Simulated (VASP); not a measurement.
# AgF (F-43m) in VASP: further runs

One crystal, AgF, is run at these levels: PBEsol; tasks: single point.

All numbers are computed with VASP 6.6.1; they aren't measurements. Logs are shortened: lines on timing, memory, paths and dates and some standing lists are left out, and cuts for length are marked.

## (1) The crystal as given

Symmetry: F-43m, No. 216, cubic system. The conventional cell has a = 5.348 Å, b = 5.348 Å, c = 5.348 Å, α = 90.00°, β = 90.00°, γ = 90.00°. Ag (site symmetry -43m) has 4 F at 2.32 Å as nearest neighbours. Around F (site symmetry -43m) lie 4 Ag at 2.32 Å.

The cell was built by a generator and needn't be a form met in nature.

## (2) Single point, PBEsol

INCAR reads:

```
SYSTEM = AgF
PREC = Accurate
ENCUT = 520
EDIFF = 1E-7
ISMEAR = 1
SIGMA = 0.05
LREAL = .False.
LASPH = .True.
NELM = 80
ALGO = Normal
ISIF = 2
LWAVE = .False.
LCHARG = .False.
GGA = PS
NBANDS = 16
```

KPOINTS reads:

```
Automatic mesh
0
Gamma
  6 6 6
  0 0 0
```

POSCAR reads:

```
AgF
1.0
    0.0000000000      2.6741814760      2.6741814760
    2.6741814760      0.0000000000      2.6741814760
    2.6741814760      2.6741814760      0.0000000000
Ag F
1 1
Direct
    0.0000000000      0.0000000000      0.0000000000
    0.2500000000      0.2500000000      0.2500000000
```

Potentials or basis: VASP PAW PBE potentials, release 64 (Ag, F).

On the command line:

```sh
cat potpaw_PBE.64/Ag/POTCAR potpaw_PBE.64/F/POTCAR > POTCAR
mpirun -np 1 vasp_std > vasp.out
```

OUTCAR:

```text
SYSTEM = AgF
   PREC = Accurate
   ENCUT = 520
   EDIFF = 1E-7
   ISMEAR = 1
   LREAL = .False.
   LASPH = .True.
   NELM = 80
   ISIF = 2
   GGA = PS

 ion  position               nearest neighbor table
   1  0.000  0.000  0.000-   2 2.32   2 2.32   2 2.32   2 2.32
   2  0.250  0.250  0.250-   1 2.32   1 2.32   1 2.32   1 2.32

  LATTYP: Found a face centered cubic cell.
 ALAT       =     5.3483629520

  Lattice vectors:

 A1 = (   0.0000000000,   2.6741814760,   2.6741814760)
 A2 = (   2.6741814760,   0.0000000000,   2.6741814760)
 A3 = (   2.6741814760,   2.6741814760,   0.0000000000)

Analysis of symmetry for initial positions (statically):
=====================================================================
 Subroutine PRICEL returns:
 Original cell was already a primitive cell.

 Routine SETGRP: Setting up the symmetry group for a
 face centered cubic supercell.

 Subroutine GETGRP returns: Found 24 space group operations
 (whereof 24 operations were pure point group operations)
 out of a pool of 48 trial point group operations.

The static configuration has the point symmetry T_d .

Analysis of symmetry for dynamics (positions and initial velocities):
=====================================================================
 Subroutine PRICEL returns:
 Original cell was already a primitive cell.

 Routine SETGRP: Setting up the symmetry group for a
 face centered cubic supercell.

 Subroutine GETGRP returns: Found 24 space group operations
 (whereof 24 operations were pure point group operations)
 out of a pool of 48 trial point group operations.

The dynamic configuration has the point symmetry T_d .

 Subroutine INISYM returns: Found 24 space group operations
 (whereof 24 operations are pure point group operations),
 and found     1 'primitive' translations

----------------------------------------------------------------------------------------

                                     Primitive cell

  volume of cell :      38.2475

  direct lattice vectors                    reciprocal lattice vectors
     0.000000000  2.674181476  2.674181476    -0.186973100  0.186973100  0.186973100
     2.674181476  0.000000000  2.674181476     0.186973100 -0.186973100  0.186973100
     2.674181476  2.674181476  0.000000000     0.186973100  0.186973100 -0.186973100

  length of vectors
     3.781863712  3.781863712  3.781863712     0.323846909  0.323846909  0.323846909

  position of ions in fractional coordinates (direct lattice)
     0.000000000  0.000000000  0.000000000
     0.250000000  0.250000000  0.250000000

  ion indices of the primitive-cell ions
   primitive index   ion index
                 1           1
                 2           2

----------------------------------------------------------------------------------------

 KPOINTS: Automatic mesh

Automatic generation of k-mesh.
 Grid dimensions read from file:
 generate k-points for:    6    6    6

 Generating k-lattice:

  Cartesian coordinates                     Fractional coordinates (reciprocal lattice)
    -0.031162183  0.031162183  0.031162183     0.166666667  0.000000000  0.000000000
     0.031162183 -0.031162183  0.031162183     0.000000000  0.166666667  0.000000000
     0.031162183  0.031162183 -0.031162183     0.000000000  0.000000000  0.166666667

  Length of vectors
     0.053974485  0.053974485  0.053974485

  Shift w.r.t. Gamma in fractional coordinates (k-lattice)
     0.000000000  0.000000000  0.000000000

 Subroutine IBZKPT returns following result:
 ===========================================

 Found     16 irreducible k-points:

 Following reciprocal coordinates:
            Coordinates               Weight
  0.000000  0.000000  0.000000      1.000000
  0.166667  0.000000  0.000000      8.000000
  0.333333  0.000000  0.000000      8.000000
  0.500000  0.000000  0.000000      4.000000
  0.166667  0.166667  0.000000      6.000000
  0.333333  0.166667  0.000000     24.000000
[... 8 lines left out ...]
 -0.333333  0.333333  0.166667     24.000000
 -0.333333  0.500000  0.166667     12.000000
   k-points           NKPTS =     16   k-points in BZ     NKDIM =     16   number of bands    NBANDS=     16
   number of dos      NEDOS =    301   number of ions     NIONS =      2
   total plane-waves  NPLWV =  21952
   dimension x,y,z NGX =    28 NGY =   28 NGZ =   28
   dimension x,y,z NGXF=    56 NGYF=   56 NGZF=   56
   ions per type =               1   1
   NGX,Y,Z   is equivalent  to a cutoff of  12.31, 12.31, 12.31 a.u.
   NGXF,Y,Z  is equivalent  to a cutoff of  24.62, 24.62, 24.62 a.u.
 SYSTEM =  AgF
   PREC   = accura    normal or accurate (medium, high low for compatibility)
   ISTART =      0    job   : 0-new  1-cont  2-samecut
   ICHARG =      2    charge: 1-file 2-atom 10-const
   ISPIN  =      1    spin polarized calculation?
   LNONCOLLINEAR =      F non collinear calculations
   LSORBIT =      F    spin-orbit coupling
   LASPH  =      T    aspherical Exc in radial PAW
   ENCUT  =  520.0 eV  38.22 Ry    6.18 a.u.   7.03  7.03  7.03*2*pi/ulx,y,z
   NELM   =     80;   NELMIN=  2; NELMDL= -5     # of ELM steps
   EDIFF  = 0.1E-06   stopping-criterion for ELM
   LREAL  =      F    real-space projection
   EDIFFG = 0.1E-05   stopping-criterion for IOM
   NSW    =      0    number of steps for IOM
   IBRION =     -1    ionic relax: 0-MD 1-quasi-New 2-CG
   NFREE  =      0    steps in history (QN), initial steepest desc. (CG)
   ISIF   =      2    stress and relaxation
   ISYM   =      2    0-nonsym 1-usesym 2-fastsym
   POTIM  = 0.5000    time-step for ionic-motion
   TEBEG  =    0.0;   TEEND  =   0.0 temperature during run
   PSTRESS=    0.0 pullay stress
   NELECT =      18.0000    total number of electrons
   NUPDOWN=      -1.0000    fix difference up-down
   EMIN   =  10.00;   EMAX   =-10.00  energy-range for DOS
   EFERMI =   0.00;   METHOD = LEGACY
   ISMEAR =     1;   SIGMA  =   0.05  broadening in eV -4-tet -1-fermi 0-gaus
   EFERMI_NEDOS =   21; number of points for ismear=-14 and -15
   IALGO  =     38    algorithm
   IMIX   =      4    mixing-type and parameters
     AMIX     =   0.40;   BMIX     =  1.00
     AMIX_MAG =   1.60;   BMIX_MAG =  1.00
  volume/ion in A,a.u.               =      19.12       129.05
  Fermi-wavevector in a.u.,A,eV,Ry     =   1.273400  2.406377 22.062488  1.621547
  Thomas-Fermi vector in A             =   2.406225
   LORBIT       =      0    0 simple, 1 ext, 2 COOP (PROOUT), +10 PAW based schemes
   GGA     = PS    functional components
   LHFCALC =     F    Hartree Fock is set to
   AEXX    =    0.0000 exact exchange contribution
   IVDW    =     0    specifies the selected vdW correction
   LEPSILON=     F    determine dielectric tensor
   LRPA    =     F    only Hartree local field effects (RPA)
 non-spin polarized calculation
 Methfessel and Paxton  Order N= 1 SIGMA  =   0.05
  energy-cutoff  :      520.00
  volume of cell :       38.25
 maximum number of plane-waves:      1056
   NGX = 13   NGY = 13   NGZ = 13

 number of electron      18.0000003 magnetization

 Free energy of the ion-electron system (eV)
  ---------------------------------------------------
  ext. energy  EPLUGINS =         0.00000000
  ---------------------------------------------------
  free energy    TOTEN  =        -6.72315083 eV

  energy without entropy =       -6.72357893  energy(sigma->0) =       -6.72329353

 E-fermi :   1.1178     XC(G=0):  -9.3207

 val. band max:        1.0649429822   @ k =   0.1667   0.0000   0.0000
 cond. band min:       1.1214995402   @ k =   0.0000   0.0000   0.0000
 fundamental gap:      0.0565565580
 Fermi energy:         1.1177747386

 k-point     1 :       0.0000    0.0000    0.0000
  band No.  band energies     occupation
      1     -20.7461      2.00000
      2      -3.2663      2.00000
      3      -3.2663      2.00000
      4      -3.2663      2.00000
      5      -0.2580      2.00000
      6      -0.2580      2.00000
[... 8 lines left out ...]
     15      18.8236      0.00000
     16      18.8236      0.00000

 k-point     2 :       0.1667    0.0000    0.0000
  band No.  band energies     occupation
      1     -20.7314      2.00000
      2      -3.3397      2.00000
      3      -3.2146      2.00000
      4      -3.2146      2.00000
      5      -0.2722      2.00000
      6      -0.2722      2.00000
[... 8 lines left out ...]
     15      18.4323      0.00000
     16      18.4323      0.00000

 k-point     3 :       0.3333    0.0000    0.0000
  band No.  band energies     occupation
      1     -20.7004      2.00000
      2      -3.3453      2.00000
      3      -3.1189      2.00000
      4      -3.1189      2.00000
      5      -0.2337      2.00000
      6      -0.2337      2.00000
[... 8 lines left out ...]
     15      18.3018      0.00000
     16      18.3018      0.00000

 k-point     4 :       0.5000    0.0000    0.0000
  band No.  band energies     occupation
      1     -20.6855      2.00000
      2      -3.2773      2.00000
      3      -3.0761      2.00000
      4      -3.0761      2.00000
      5      -0.2732      2.00000
      6      -0.1635      2.00000
[... 8 lines left out ...]
     15      18.4488      0.00000
     16      18.4488      0.00000
[... 172 lines left out ...]
 k-point    14 :       0.5000    0.3333    0.1667
  band No.  band energies     occupation
      1     -20.6805      2.00000
      2      -3.3516      2.00000
      3      -3.0431      2.00000
      4      -2.9389      2.00000
      5      -0.3826      2.00000
      6      -0.1763      2.00000
[... 8 lines left out ...]
     15      19.1983      0.00000
     16      19.7333      0.00000

 k-point    15 :      -0.3333    0.3333    0.1667
  band No.  band energies     occupation
      1     -20.6703      2.00000
      2      -3.2247      2.00000
      3      -3.0778      2.00000
      4      -2.8659      2.00000
      5      -0.3915      2.00000
      6      -0.2182      2.00000
[... 8 lines left out ...]
     15      18.7089      0.00000
     16      20.9110      0.00000

 k-point    16 :      -0.3333    0.5000    0.1667
  band No.  band energies     occupation
      1     -20.6655      2.00000
      2      -3.3555      2.00000
      3      -2.9416      2.00000
      4      -2.7864      2.00000
      5      -0.3555      2.00000
      6      -0.2829      2.00000
[... 8 lines left out ...]
     15      19.1369      0.00000
     16      20.6623      0.00000

------------------------ aborting loop because EDIFF is reached ----------------------------------------

  FORCE on cell =-STRESS in cart. coord.  units (eV):
  Direction    XX          YY          ZZ          XY          YZ          ZX
  --------------------------------------------------------------------------------------
  -------------------------------------------------------------------------------------
  Total       -0.2375828     -0.2375828     -0.2375828     -0.0000000     -0.0000000      0.0000000
  in kB       -9.9522880     -9.9522880     -9.9522880     -0.0000000     -0.0000000      0.0000000
  external PRESSURE =      -9.9522880 kB  Pullay stress =       0.0000000 kB

 VOLUME and BASIS-vectors are now :
 -----------------------------------------------------------------------------
  energy-cutoff  :      520.00
  volume of cell :       38.25
      direct lattice vectors                 reciprocal lattice vectors
     0.000000000  2.674181476  2.674181476    -0.186973100  0.186973100  0.186973100
     2.674181476  0.000000000  2.674181476     0.186973100 -0.186973100  0.186973100
     2.674181476  2.674181476  0.000000000     0.186973100  0.186973100 -0.186973100

 POSITION                                       TOTAL-FORCE (eV/Angst)
 -----------------------------------------------------------------------------------
      0.00000      0.00000      0.00000         0.000000      0.000000      0.000000
      1.33709      1.33709      1.33709        -0.000000     -0.000000     -0.000000
 -----------------------------------------------------------------------------------
    total drift:                                0.000000      0.000000      0.000000

  FREE ENERGIE OF THE ION-ELECTRON SYSTEM (eV)
  ---------------------------------------------------
  free  energy   TOTEN  =        -6.7231508259 eV

  energy  without entropy=       -6.7235789255  energy(sigma->0) =       -6.72329353
```

It took 6.9 s on 1 thread of Intel Xeon Platinum 8559C (Emerald Rapids), shared host; peak memory 0.15 GiB.

Results:

* Free energy: -6.7232 eV
* Pressure: -1.0 GPa
* Band gap on the k mesh: none (metal or under the smearing width)

Levels at points of the mesh, in eV from the Fermi level:
| k point | band 6 | band 7 | band 8 | band 9 | band 10 | band 11 | band 12 | band 13 |
| --- | --- | --- | --- | --- | --- | --- | --- | --- |
| (0.00, 0.00, 0.00) | -1.38 | -0.07 | 0.00 | 0.00 | 0.00 | 12.93 | 12.93 | 12.93 |
| (0.50, 0.00, 0.00) | -1.28 | -1.28 | -0.36 | -0.36 | 4.39 | 5.41 | 12.57 | 12.57 |
| (0.50, 0.50, 0.00) | -1.17 | -1.13 | -0.72 | -0.72 | 5.55 | 6.37 | 10.93 | 11.09 |

Caveat: the PAW data sets were made with another functional, which shifts forces and pressure a little.

## (3) Single point, PBEsol

INCAR reads:

```
SYSTEM = AgF
PREC = Accurate
ENCUT = 520
EDIFF = 1E-6
ISMEAR = 1
SIGMA = 0.001
LREAL = .False.
LASPH = .True.
NELM = 100
ALGO = Normal
ISIF = 2
LWAVE = .False.
LCHARG = .False.
GGA = PS
NBANDS = 16
```

KPOINTS reads:

```
regular mesh
0
Gamma
  6 6 6
  0 0 0
```

POSCAR is that of step 2.

Potentials or basis: VASP PAW PBE potentials, release 64 (Ag, F).

On the command line:

```sh
cat potpaw_PBE.64/Ag/POTCAR potpaw_PBE.64/F/POTCAR > POTCAR
mpirun -np 1 vasp_std > vasp.out
```

OUTCAR:

```text
SYSTEM = AgF
   PREC = Accurate
   ENCUT = 520
   EDIFF = 1E-6
   ISMEAR = 1
   LREAL = .False.
   LASPH = .True.
   NELM = 100
   ISIF = 2
   GGA = PS

 ion  position               nearest neighbor table
   1  0.000  0.000  0.000-   2 2.32   2 2.32   2 2.32   2 2.32
   2  0.250  0.250  0.250-   1 2.32   1 2.32   1 2.32   1 2.32

  LATTYP: Found a face centered cubic cell.
 ALAT       =     5.3483629520

  Lattice vectors:

 A1 = (   0.0000000000,   2.6741814760,   2.6741814760)
[... 479 lines left out ...]

------------------------ aborting loop because EDIFF is reached ----------------------------------------

  FORCE on cell =-STRESS in cart. coord.  units (eV):
  Direction    XX          YY          ZZ          XY          YZ          ZX
  --------------------------------------------------------------------------------------
  -------------------------------------------------------------------------------------
  Total       -0.2320481     -0.2320481     -0.2320481     -0.0000000      0.0000000      0.0000000
  in kB       -9.7204398     -9.7204398     -9.7204398     -0.0000000      0.0000000      0.0000000
  external PRESSURE =      -9.7204398 kB  Pullay stress =       0.0000000 kB

 VOLUME and BASIS-vectors are now :
 -----------------------------------------------------------------------------
  energy-cutoff  :      520.00
  volume of cell :       38.25
      direct lattice vectors                 reciprocal lattice vectors
     0.000000000  2.674181476  2.674181476    -0.186973100  0.186973100  0.186973100
     2.674181476  0.000000000  2.674181476     0.186973100 -0.186973100  0.186973100
     2.674181476  2.674181476  0.000000000     0.186973100  0.186973100 -0.186973100

 POSITION                                       TOTAL-FORCE (eV/Angst)
 -----------------------------------------------------------------------------------
      0.00000      0.00000      0.00000        -0.000000     -0.000000     -0.000000
      1.33709      1.33709      1.33709         0.000000      0.000000      0.000000
 -----------------------------------------------------------------------------------
    total drift:                                0.000000      0.000000      0.000000

  FREE ENERGIE OF THE ION-ELECTRON SYSTEM (eV)
  ---------------------------------------------------
  free  energy   TOTEN  =        -6.7231544031 eV

  energy  without entropy=       -6.7231509461  energy(sigma->0) =       -6.72315325
```

OSZICAR:

```text
N       E                     dE             d eps       ncg     rms          rms(c)
DAV:   1     0.101810893604E+03    0.10181E+03   -0.93550E+03   512   0.105E+03
DAV:   2    -0.464117491180E+01   -0.10645E+03   -0.98288E+02   560   0.247E+02
DAV:   3    -0.748192560408E+01   -0.28408E+01   -0.28355E+01   640   0.431E+01
DAV:   4    -0.749320264509E+01   -0.11277E-01   -0.11277E-01   624   0.281E+00
DAV:   5    -0.749328226685E+01   -0.79622E-04   -0.79622E-04   656   0.242E-01    0.596E+00
DAV:   6    -0.677382694524E+01    0.71946E+00   -0.20023E+00   584   0.166E+01    0.409E+00
DAV:   7    -0.673649710780E+01    0.37330E-01   -0.15747E-01   512   0.497E+00    0.255E+00
DAV:   8    -0.672531997207E+01    0.11177E-01   -0.76417E-02   560   0.259E+00    0.750E-01
DAV:   9    -0.672287152982E+01    0.24484E-02   -0.58039E-03   544   0.694E-01    0.985E-02
DAV:  10    -0.672310459493E+01   -0.23307E-03   -0.25001E-04   576   0.137E-01    0.632E-02
DAV:  11    -0.672315289706E+01   -0.48302E-04   -0.49837E-05   560   0.564E-02    0.131E-02
DAV:  12    -0.672315466372E+01   -0.17667E-05   -0.79250E-06   576   0.310E-02    0.553E-03
DAV:  13    -0.672315440312E+01    0.26060E-06   -0.88795E-07   424   0.142E-02
   1 F= -.67231544E+01 E0= -.67231533E+01  d E =-.345702E-05
```

Wall time 6.1 s (1 thread of Intel Xeon Platinum 8559C (Emerald Rapids), shared host); peak memory 0.15 GiB.

What came out:

```
Free energy            : -6.7232 eV
Pressure               : -1.0 GPa
Band gap on the k mesh : none (metal or under the smearing width)
```

Levels at points of the mesh, in eV from the Fermi level:
| k point | band 6 | band 7 | band 8 | band 9 | band 10 | band 11 | band 12 | band 13 |
| --- | --- | --- | --- | --- | --- | --- | --- | --- |
| (0.00, 0.00, 0.00) | -1.38 | -0.08 | 0.00 | 0.00 | 0.00 | 12.93 | 12.93 | 12.93 |
| (0.50, 0.00, 0.00) | -1.29 | -1.29 | -0.36 | -0.36 | 4.38 | 5.41 | 12.56 | 12.56 |
| (0.50, 0.50, 0.00) | -1.17 | -1.14 | -0.72 | -0.72 | 5.55 | 6.37 | 10.93 | 11.09 |

Caveat: the PAW data sets were made with another functional, which shifts forces and pressure a little.
